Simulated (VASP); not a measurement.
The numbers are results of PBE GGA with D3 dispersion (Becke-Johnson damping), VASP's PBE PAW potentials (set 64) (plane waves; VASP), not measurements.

A VASP calculation is set up with these files.

POSCAR:
```
Li2S
1
    0.0000000000     2.8401017405     2.8401017405
    2.8401017405     0.0000000000     2.8401017405
    2.8401017405     2.8401017405     0.0000000000
Li S
2 1
Direct
  0.2500000000   0.2500000000   0.2500000000
  0.7500000000   0.7500000000   0.7500000000
  0.0000000000   0.0000000000   0.0000000000
```

**INCAR**
```
ALGO  =  Normal   # blocked Davidson
NELM  =  100
SIGMA  =  0.05   # width (eV)
ISMEAR  =  0
PREC  =  Accurate
ISIF  =  2   # forces and stress, cell fixed
IVDW  =  12
EDIFF  =  1E-7
LWAVE  =  .False.
LCHARG  =  .False.
LASPH  =  .True.   # aspherical one-centre terms
SYSTEM  =  Li2S
GGA  =  PE   # PBE
ENCUT  =  520   # plane-wave cut-off (eV)
LREAL  =  .False.
```

KPOINTS:
```
Automatic
0
G
 7 7 7
0 0 0
```

POTCAR, in this order: Li_sv S (PBE.64 set). Program: vasp_std.

Output of the run:

### OSZICAR
```
       N       E                     dE             d eps       ncg     rms          rms(c)
DAV:   1     0.384219024349E+02    0.38422E+02   -0.55863E+03   400   0.114E+03
DAV:   2    -0.592970117701E+01   -0.44352E+02   -0.41811E+02   484   0.197E+02
DAV:   3    -0.120389638903E+02   -0.61093E+01   -0.60898E+01   722   0.567E+01
DAV:   4    -0.122917909530E+02   -0.25283E+00   -0.25257E+00   612   0.134E+01
DAV:   5    -0.122973521079E+02   -0.55612E-02   -0.55606E-02   606   0.164E+00    0.389E+00
DAV:   6    -0.119987491888E+02    0.29860E+00   -0.67025E-01   430   0.371E+00    0.298E+00
DAV:   7    -0.119840803461E+02    0.14669E-01   -0.19798E-01   550   0.221E+00    0.179E+00
DAV:   8    -0.119949595127E+02   -0.10879E-01   -0.32946E-02   516   0.127E+00    0.558E-01
DAV:   9    -0.119942589768E+02    0.70054E-03   -0.23954E-03   528   0.280E-01    0.210E-01
DAV:  10    -0.119948639995E+02   -0.60502E-03   -0.13510E-03   436   0.229E-01    0.117E-01
DAV:  11    -0.119948572889E+02    0.67106E-05   -0.68857E-05   582   0.626E-02    0.293E-02
DAV:  12    -0.119948636328E+02   -0.63439E-05   -0.10931E-05   442   0.240E-02    0.562E-03
DAV:  13    -0.119948633287E+02    0.30413E-06   -0.74050E-07   636   0.717E-03    0.579E-03
DAV:  14    -0.119948631633E+02    0.16536E-06   -0.15881E-07   382   0.346E-03    0.145E-03
DAV:  15    -0.119948632338E+02   -0.70443E-07   -0.30204E-08   236   0.188E-03
   1 F= -.12790154E+02 E0= -.12790154E+02  d E =-.179695E-27
```

File OUTCAR:
```
------------------------ aborting loop because EDIFF is reached ----------------------------------------
 Edisp (eV)   -0.79529
  FORCE on cell =-STRESS in cart. coord.  units (eV):
  Direction    XX          YY          ZZ          XY          YZ          ZX
  --------------------------------------------------------------------------------------
  Total      -0.72741    -0.72741    -0.72741    -0.00000     0.00000     0.00000
  in kB     -25.43638   -25.43638   -25.43638    -0.00000     0.00000     0.00000
  external pressure =      -25.44 kB  Pullay stress =        0.00 kB
  volume of cell :       45.82
      direct lattice vectors                 reciprocal lattice vectors
     0.000000000  2.840101741  2.840101741    -0.176050031  0.176050031  0.176050031
     2.840101741  0.000000000  2.840101741     0.176050031 -0.176050031  0.176050031
     2.840101741  2.840101741  0.000000000     0.176050031  0.176050031 -0.176050031
 POSITION                                       TOTAL-FORCE (eV/Angst)
 -----------------------------------------------------------------------------------
      1.42005      1.42005      1.42005        -0.000000     -0.000000      0.000000
      4.26015      4.26015      4.26015         0.000000     -0.000000     -0.000000
      0.00000      0.00000      0.00000         0.000000      0.000000     -0.000000
 -----------------------------------------------------------------------------------
    total drift:                                0.000000     -0.000000      0.000000
  FREE ENERGIE OF THE ION-ELECTRON SYSTEM (eV)
  ---------------------------------------------------
  free  energy   TOTEN  =       -12.7901542866 eV

  energy  without entropy=      -12.7901542866  energy(sigma->0) =      -12.79015429
```
(Selected blocks of OUTCAR.)

The compound is Li2S in the antifluorite structure. This cell is one point of a volume scan, at 1.06 of the reference volume.
